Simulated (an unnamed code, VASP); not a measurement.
## Te2Mo: VASP beside the unnamed code

Wanted: the spread between two codes on one cell, functional and k mesh. Of the first pair: The structure shown is the start of the unnamed-code relaxation below; VASP solves that cell, so the two are compared at the walk's first step.

Method: plane waves, with VASP 6.6.1 beside it; PBEsol, in the unnamed code.

**1. The starting structure**

The cell holds 3 atoms: 1 Mo and 2 Te. Its edges and angles: a = 3.430 Å, b = 3.353 Å, c = 30.424 Å, α = 90.0°, β = 90.0°, γ = 120.8°. Vacuum lies along c.

**2. The unnamed code: relaxation, PBEsol**

The unnamed code runs on its PAW soft_1 files.

The two programs are compared at the cell with which this relaxation starts, whose forces are those of its first step.

File input.yaml:

```yaml
crystal:
  lattice:
    - [3.4296028271, 0.0, 0.0]
    - [-1.7148014135, 2.881019478, 0.0]
    - [0.0, 0.0, 30.424]
  atoms:
    - { symbol: Mo, position: [0.0, 0.0, 0.328687878] }
    - { symbol: Te, position: [0.3355030234, 0.6710060468, 0.3904758112] }
    - { symbol: Te, position: [0.6644969766, 0.3289939532, 0.2668999448] }
  periodic: [true, true, false]
kpoints:
  mp_grid: { grid: [15, 15, 1] }
hamiltonian:
  xc: pbesol
  pseudopotentials: { kind: paw, paw: { folder: soft_1 }, xc_functional: pbe }
scf:
  occupations: { method: methfessel_paxton, width: 0.2 }
output:
  forces: true
  stress: true
  eigenvalues: true
relax:
  adjacent_minimum: "off"
  f_tol: 0.001
  max_steps: 60
```

Command:

```sh
dft run input.yaml --threads 4 --pin off --max-ram 16384MiB --backend cpu --events-out ev --progress --plain --runs-dir out
```

Numbers of over 12 decimals in the logs are rounded to 6 here.

Output:

```text
Warning: output.stress: scf.convergence.dr2_threshold = 1e-9 eV (the default of a walk held to its f_tol) is looser than the 3e-10 eV advised for a printed stress (1e-10 eV for each atom of the cell: 3). What an SCF threshold leaves in a stress goes as its square root, and in the free energy as the threshold itself, and one threshold admits the most on a small cell: [figures from the program's tests cut] Every solve  [...]
Engine: dft, aarch64-unknown-linux-gnu
Pseudopotentials: kind: paw
Pseudopotential: Mo, paw, valence charge 14, recommended cutoff 420 eV (normal), soft_1/Mo.paw
Pseudopotential: Te, paw, valence charge 16, recommended cutoff 420 eV (normal), soft_1/Te.paw
Functional definition: PBEsol
  exchange = pbesol_x
  correlation = pbesol_c
Crystal: 3 atoms, lattice volume = 300.612 Å³
Basis set: ecut = 420 eV, 5901 PW (Γ), exchange–correlation on 48×48×432 points (8 copies of the dense FFT grid, shifted against one another)
Bands: 28, of which v1, the nominal top of the filled ones, is band 23 counted from 1 (22 counted from 0)
Symmetry: 4 space group operations
Space group: C2/m (ITA 12), of the structure as read, at distance tolerance 6.7e-5 Å
k-points: 64 of 225
Non-local potential: Mo, projectors of the file, l = 0: 3, l = 1: 2, l = 2: 2, l = 3: 1
Non-local potential: Te, projectors of the file, l = 0: 2, l = 1: 2, l = 2: 2, l = 3: 1
PAW form: soft (Blöchl's): semilocal exchange-correlation on the pseudo side does not see the compensation charge
PAW frozen core: Mo, regenerated for the run's functional, and the local potential with it (the file was generated under x = pbe(κ = 0.804, μ = 0.219515), c = pbe(β = 0.066725))
PAW frozen core: Te, regenerated for the run's functional, and the local potential with it (the file was generated under x = pbe(κ = 0.804, μ = 0.219515), c = pbe(β = 0.066725))
PAW one-centre angular grid: Mo, 590 points (default); XC on 64 Gauss nodes
PAW one-centre angular grid: Te, 590 points (default); XC on 64 Gauss nodes
Initial density: superposition of atomic densities (neutral atoms: chi_scale 0, normalization atom)
Initial wavefunctions: pseudopotential atomic-orbital guess
Functional: x = pbesol(κ = 0.804, μ = 0.123457), c = pbesol(β = 0.046)
SCF iter   1: F=—  HF=-18701.661022 eV  |F-HF|=—  |Δ(HF+E_count)|=         —  Δρ=2.32e-2  dr2=2.25e0  ethr=3.10e-3  ⟨swp⟩=16.2  Hψ=13847  notcnv=0
preconditioner: auto → LDOS  [metal: Δε(μ)=0.124 eV  Ē_g=7.848 eV  σ=0.200 eV  W_gap=0.44  n_scr=18 (ndim 8)  ℏωp=9.1 eV  f_vac=0.734  D(μ)=0.59/eV (n_scr^D=4)  β→1.0]
SCF iter   2: F=—  HF=-18701.745668 eV  |F-HF|=—  |Δ(HF+E_count)|=   8.46e-2  S|Δr|=    0.00e0  Δρ=2.59e-2  dr2=3.00e0  ethr=3.10e-3  ⟨swp⟩=4.4  Hψ=5137  notcnv=0  defer=9
SCF iter   3: F=—  HF=-18700.958434 eV  |F-HF|=—  |Δ(HF+E_count)|=   7.87e-1  S|Δr|=    0.00e0  Δρ=3.18e-3  dr2=4.64e-2  ethr=3.10e-3  ⟨swp⟩=4.1  Hψ=5137  notcnv=0  defer=12
SCF iter   4: F=—  HF=-18700.949270 eV  |F-HF|=—  |Δ(HF+E_count)|=   9.16e-3  S|Δr|=    0.00e0  Δρ=8.28e-4  dr2=1.03e-2  ethr=1.01e-4  ⟨swp⟩=3.3  Hψ=3434  notcnv=0  defer=8
SCF iter   5: F=—  HF=-18700.947795 eV  |F-HF|=—  |Δ(HF+E_count)|=   1.48e-3  S|Δr|=    0.00e0  Δρ=2.34e-4  dr2=2.95e-4  ethr=2.24e-5  ⟨swp⟩=3.6  Hψ=3438  notcnv=0  defer=8
SCF iter   6: F=—  HF=-18700.947829 eV  |F-HF|=—  |Δ(HF+E_count)|=   3.42e-5  S|Δr|=    0.00e0  Δρ=6.36e-5  dr2=1.15e-5  ethr=6.42e-7  ⟨swp⟩=3.2  Hψ=3613  notcnv=0  defer=8
SCF iter   7: F=—  HF=-18700.947823 eV  |F-HF|=—  |Δ(HF+E_count)|=   6.46e-6  S|Δr|=    0.00e0  Δρ=1.57e-5  dr2=4.90e-7  ethr=2.50e-8  ⟨swp⟩=3.5  Hψ=4027  notcnv=0  defer=8
iter 8 did not close the SCF: its close was put off until two iterations running show no level that it waits for move by more than its bar (scf_convergence_deferred on its scf_iter line)
SCF iter   8: F=-18700.947824 eV  HF=-18700.947824 eV  |F-HF|=4.30e-8  |Δ(HF+E_count)|=   1.03e-6  S|Δr|=    0.00e0  Δρ=4.07e-6  dr2=3.25e-8  ethr=2.17e-10  ⟨swp⟩=17.4  Hψ=13613  notcnv=0
[...]
SCF iter   7: F=-18700.944428 eV  HF=-18700.944428 eV  |F-HF|=1.71e-8  |Δ(HF+E_count)|=   4.60e-8  S|Δr|=    0.00e0  Δρ=2.49e-6  dr2=2.25e-8  ethr=5.86e-10  ⟨swp⟩=3.7  Hψ=7683  notcnv=0
SCF iter   8: F=-18700.944428 eV  HF=-18700.944428 eV  |F-HF|=7.20e-10  |Δ(HF+E_count)|=   2.49e-9  S|Δr|=    0.00e0  Δρ=3.16e-7  dr2=2.65e-10  ethr=4.89e-11  ⟨swp⟩=3.3  Hψ=7134  notcnv=0
SCF 2 converged in 8 iterations: F = -18700.944428 eV  dr2 = 2.65e-10
relax step   2: F+E_penalty+E_count = -18700.94442808 eV  Δ(F+E_penalty+E_count) = +3.396e-3 eV  max|allowed force component| = 2.186e-1 eV/Å  Δτ_max = 0.0293 Å  (8 SCF iters, dr2 threshold 5.86e-7 eV, rejected (line search))
[...]
relax step   3: F+E_penalty+E_count = -18700.94879595 eV  Δ(F+E_penalty+E_count) = -9.723e-4 eV  max|allowed force component| = 1.683e-3 eV/Å  Δτ_max = 0.0097 Å  (8 SCF iters, dr2 threshold 1.00e-7 eV, accepted)
[...]
relax step   4: F+E_penalty+E_count = -18700.94879595 eV  Δ(F+E_penalty+E_count) = +1.346e-10 eV  max|allowed force component| = 1.683e-3 eV/Å  Δτ_max = 0.0000 Å  (2 SCF iters, accepted)
[...]
relax step   5: F+E_penalty+E_count = -18700.94879623 eV  Δ(F+E_penalty+E_count) = -2.853e-7 eV  max|allowed force component| = 1.299e-3 eV/Å  Δτ_max = 0.0004 Å  (5 SCF iters, accepted)
[...]
relax step   6: F+E_penalty+E_count = -18700.94879646 eV  Δ(F+E_penalty+E_count) = -2.335e-7 eV  max|allowed force component| = 5.570e-6 eV/Å  Δτ_max = 0.0002 Å  (4 SCF iters, accepted)
SCF converged after 4 iterations
Stability not checked: this state was not tested for a lower state beside it, because cold or Methfessel-Paxton smearing, or corrected tetrahedra, fill the levels in a way that the test cannot read (fill_not_monotonic; see scf.lower_state_search)
Free energy (F): -18700.948796 eV
Harris-Foulkes:  -18700.948796 eV  (|F-HF|=7.28e-12)
Internal energy: -18700.956670 eV  (E = F + TS)
E sigma→0 (E₀):  -18700.950765 eV
Entropy (-TS):   0.007873 eV (2.624 meV/atom)
Fermi energy:    -4.254502 eV
--- Per-component energies (eV) ---
  E_band       = -1362.173895
  E_kinetic    = 770.669128
  E_local      = -114241.203621  (includes V_loc(G=0)·N_el)
  E_nonlocal   = 289.215749
  E_hartree    = 56599.504891
  E_xc         = -419.188557
  E_vxc        = -424.272101  (∫ρ·V_xc dr)
  E_paw        = -12343.076487  (= ΣΔE_a)
  E_vpaw       = -955.591276  (= ΣTr[D̂ρ^β])
  E_aug_tail   = 0.000216  (compensation charges beyond the density's cutoff)
  E_ewald      = 50642.163088
  E_core_change = 0.958922  (= ΣΔE_core)
  E_smearing   = 0.007873  (= −TS)
  E_closure    = -0.000000  (closes the sum)
  Σ components = -18700.948796   (vs F -18700.948796, Δ=0.00e0)
--- Forces (eV/Å), atoms counted from 1 ---
  atom   1  Mo    -0.00000000     0.00000000     0.00000000
  atom   2  Te     0.00000000    -0.00000031     0.00000557
  atom   3  Te     0.00000000     0.00000031    -0.00000557
  max |Σ_I F_I| component: 3.16e-30 eV/Å
--- 2D stress c σ (N/m, compression-positive) ---
        0.052184       0.000000       0.000000
        0.000000       3.496331       0.000000
        0.000000       0.000000       0.000000
  P = ½ c Tr σ = 1.7743 N/m
--- Band table (eV; the first three rows and the last of 64) ---
  k-point 0: bands = [... 19 lower, -6.3450, -5.8757, -4.9862, -4.7489, -2.3809, -2.0676, -0.6937 (-0.6962°), -0.4538, ... 1 higher]
  k-point 1: bands = [... 19 lower, -6.2967, -5.8600, -5.0777, -4.8502, -2.4639, -2.3831, -0.6551, -0.5659, ... 1 higher]
  k-point 2: bands = [... 19 lower, -6.2962, -5.8862, -5.2710, -5.1764, -3.1664, -2.4535, -1.5545 (-1.5545°), -0.7317, ... 1 higher]
  k-point 63: bands = [... 19 lower, -7.8554, -7.5814, -6.7491, -4.4580, -4.0638, -2.9958, -2.7878, -1.1287, ... 1 higher]
  ° read free of the cell's end (the report's vacuum.weakly_bound_levels)
--- Relaxed structure (6 steps of the walk, 5 accepted, 0 SCFs on fresh bases) ---
  F+E_penalty+E_count = -18700.94879646 eV   max|allowed force component| = 5.570e-6 eV/Å
  cell:  # Å, volume = 300.6120 Å³
    - [3.4296028271, -2.976024990850191e-11, 0.0]
    - [-1.714801413525, 2.881019, 0.0]
    - [0.0, 0.0, 30.424]
  atoms:
    - { symbol: Mo, position: [0, 0, 0.328687878] }
    - { symbol: Te, position: [0.336616, 0.673232, 0.390719] }
    - { symbol: Te, position: [0.663384, 0.326768, 0.266657] }
```

Elapsed: 50 s, on 4 threads of Arm Neoverse V1, shared host; peak memory 0.92 GiB.

**3. VASP: single point, PBEsol, start cell, pair 1**

The same cell, functional, mesh and smearing now go to VASP, with its own data sets.

Lines of VASP's logs that name or quote its potential files are left out.

File INCAR:

```
SYSTEM = Te2Mo
PREC = Accurate
ENCUT = 400
EDIFF = 1E-06
NELM = 120
ISMEAR = 1
SIGMA = 0.2
LREAL = .FALSE.
ALGO = Normal
GGA = PS
NBANDS = 19
LASPH = .TRUE.
LORBIT = 11
LWAVE = .FALSE.
LCHARG = .FALSE.
ISIF = 2
LDIPOL = .TRUE.
IDIPOL = 3
DIPOL = 0.5 0.5 0.329
LVHAR = .TRUE.
GGA_COMPAT = .FALSE.
NELMDL = -8
KPAR = 2
```

File POSCAR:

```
Te2Mo
1.0
    3.4296028271      0.0000000000      0.0000000000
   -1.7148014135      2.8810194780      0.0000000000
    0.0000000000      0.0000000000     30.4240000000
Mo Te
1 2
Direct
    0.0000000000      0.0000000000      0.3286878780
    0.3355029797      0.6710059594      0.3904758086
    0.6644970203      0.3289940406      0.2668999474
```

File KPOINTS:

```
Automatic mesh
0
Gamma
15 15 1
0 0 0
```

Potentials, in the order of the species: Mo_sv and Te (PBE family, release 64).

Command:

```sh
mpirun -np 2 vasp_std
```

Output:

```text
[banner, memory and clock lines left out]
running    2 mpi-ranks, on    1 nodes
 distrk:  each k-point on    1 cores,    2 groups
 distr:  one band on    1 cores,    1 groups

 POSCAR found type information on POSCAR MoTe
 POSCAR found :  2 types and       3 ions
|                                                                             |
|               ----> ADVICE to this user running VASP <----                  |
|                                                                             |
|     You enforced a specific xc type in the INCAR file but a different       |
|     [... a line on the potential file left out ...]
|     I HOPE YOU KNOW WHAT YOU ARE DOING!                                     |
|                                                                             |

 LDA part: xc-table for (Slater+PW92), standard interpolation
 POSCAR, INCAR and KPOINTS ok, starting setup
 FFT: planning ... GRIDC
 FFT: planning ... GRID_SOFT
 FFT: planning ... GRID
 WAVECAR not read
 entering main loop
       N       E                     dE             d eps       ncg     rms          rms(c)
DAV:   1     0.117106549518E+03    0.11711E+03   -0.11251E+04  3456   0.820E+02
DAV:   2    -0.106562666404E+02   -0.12776E+03   -0.12561E+03  3521   0.181E+02
DAV:   3    -0.196255260482E+02   -0.89693E+01   -0.88634E+01  3407   0.431E+01
DAV:   4    -0.198126944316E+02   -0.18717E+00   -0.18672E+00  3625   0.632E+00
DAV:   5    -0.198148378502E+02   -0.21434E-02   -0.21427E-02  3385   0.714E-01
DAV:   6    -0.198148936780E+02   -0.55828E-04   -0.55827E-04  3652   0.926E-02
DAV:   7    -0.198148944193E+02   -0.74127E-06   -0.74093E-06  3347   0.101E-02
DAV:   8    -0.198148944363E+02   -0.16966E-07   -0.16875E-07  2678   0.137E-03    0.172E+01
DAV:   9    -0.193086777525E+02    0.50622E+00   -0.32201E+00  2585   0.109E+01    0.635E+00
DAV:  10    -0.193473659598E+02   -0.38688E-01   -0.41668E+00  2608   0.888E+00    0.425E+00
DAV:  11    -0.190780697137E+02    0.26930E+00   -0.15659E+00  2559   0.603E+00    0.156E+00
DAV:  12    -0.190839461450E+02   -0.58764E-02   -0.91915E-02  2985   0.157E+00    0.102E+00
DAV:  13    -0.190756065775E+02    0.83396E-02   -0.56770E-02  2675   0.139E+00    0.207E-01
DAV:  14    -0.190754992292E+02    0.10735E-03   -0.21588E-03  2815   0.296E-01    0.113E-01
[...]
DAV:  21    -0.190762078812E+02   -0.29327E-04   -0.50329E-06  2606   0.133E-02    0.776E-03
DAV:  22    -0.190762233305E+02   -0.15449E-04   -0.35895E-07  2221   0.257E-03    0.508E-03
DAV:  23    -0.190762343203E+02   -0.10990E-04   -0.69031E-07  2224   0.413E-03    0.182E-03
DAV:  24    -0.190762400724E+02   -0.57521E-05   -0.21100E-07  2116   0.230E-03    0.214E-03
DAV:  25    -0.190762424749E+02   -0.24025E-05   -0.38380E-08  2065   0.776E-04    0.989E-04
DAV:  26    -0.190762440250E+02   -0.15501E-05   -0.22902E-08  2007   0.621E-04    0.608E-04
DAV:  27    -0.190762450852E+02   -0.10601E-05   -0.25021E-08  1826   0.804E-04    0.560E-04
DAV:  28    -0.190762454592E+02   -0.37401E-06   -0.38758E-09  1698   0.304E-04
   1 F= -.19076245E+02 E0= -.19078724E+02  d E =0.743491E-02
```

(Continued in part 2 of 2.)

[Lines on the potential files, build, host, timing and source positions are cut from VASP's logs without a mark.]

[Logs are printed without paths, hosts, clocks, repeated set-up lines and the standing remarks that a program may print on its own settings, such as how far it seeks lower states.]

[Hosts, paths, dates, database ids (printed as entryN), source tags and the programs' standing remarks are cut or masked in the printed files.]

[VASP runs that did not converge can be left out without a line of their own.]
